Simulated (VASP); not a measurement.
VASP ran on this input.

### INCAR
```
# general
SYSTEM  = SnS
PREC    = Accurate
ENCUT   = 400   # plane-wave cut-off (eV)
LREAL   = .False.   # projection in real space or not
LASPH   = .True.   # aspherical one-centre terms

# electronic loop
EDIFF   = 1E-6
NELM    = 100
ALGO    = Normal   # blocked Davidson
LMAXMIX = 4   # l cut-off of mixed one-centre charges
LMIXTAU = .True.

# smearing
ISMEAR  = 0
SIGMA   = 0.05   # width (eV)

# functional
METAGGA = R2SCAN

# ions
IBRION  = 2
NSW     = 60
ISIF    = 3   # ions, shape and volume
EDIFFG  = -0.02   # ionic stop

# output
LWAVE   = .False.
LCHARG  = .False.
```

KPOINTS:
```
Automatic mesh
0
Gamma
5 5 5
0 0 0
```

### POSCAR
```
SnS
1
    2.0517054459    -5.7416517092    -0.0000000000
    2.0517054459     5.7416517092     0.0000000000
    0.0000000000     0.0000000000     4.0959080096
Sn S
2 2
Direct
  0.8747731502   0.1252268498   0.7500000000
  0.1252268498   0.8747731502   0.2500000000
  0.6514063981   0.3485936019   0.7500000000
  0.3485936019   0.6514063981   0.2500000000
```

POTCAR, in this order: Sn_d S (PBE.64 set). Program: vasp_std.

Task: Translate this r2SCAN calculation to the unnamed code.

Result: One equivalent input (not run):
Unnamed-code input:
```yaml
crystal:
  lattice:
    - [2.0517054, -5.7416517, 0.0000000]
    - [2.0517054, 5.7416517, 0.0000000]
    - [0.0000000, 0.0000000, 4.0959080]
  atoms:
    - { symbol: Sn, position: [0.8747732, 0.1252268, 0.7500000] }
    - { symbol: Sn, position: [0.1252268, 0.8747732, 0.2500000] }
    - { symbol: S, position: [0.6514064, 0.3485936, 0.7500000] }
    - { symbol: S, position: [0.3485936, 0.6514064, 0.2500000] }
kpoints:
  mp_grid: { grid: [5, 5, 5] }
hamiltonian:
  xc: r2scan
  pseudopotentials: { kind: paw }
scf:
  occupations: { method: gaussian, width: 0.05 }
  max_iter: 100
relax:
  max_steps: 60
  f_tol: 0.02
  cell: {}
output: { forces: true, stress: true, eigenvalues: true }
```
What does not carry over: each code has its own PAW files, so the cut-off isn't converted (ENCUT is set for VASP's; basis.ecutwfc is left out, and the unnamed code then takes the one that its files recommend); the unnamed code stops its SCF on the density residual and VASP on the energy change (EDIFF).

The structure comes from a computed database's SnS entry (Cmcm); how it stands against other phases isn't given here. This run relaxes it. Symmetry was kept, so distortions that lower it aren't found. The start is the result of an earlier pass.
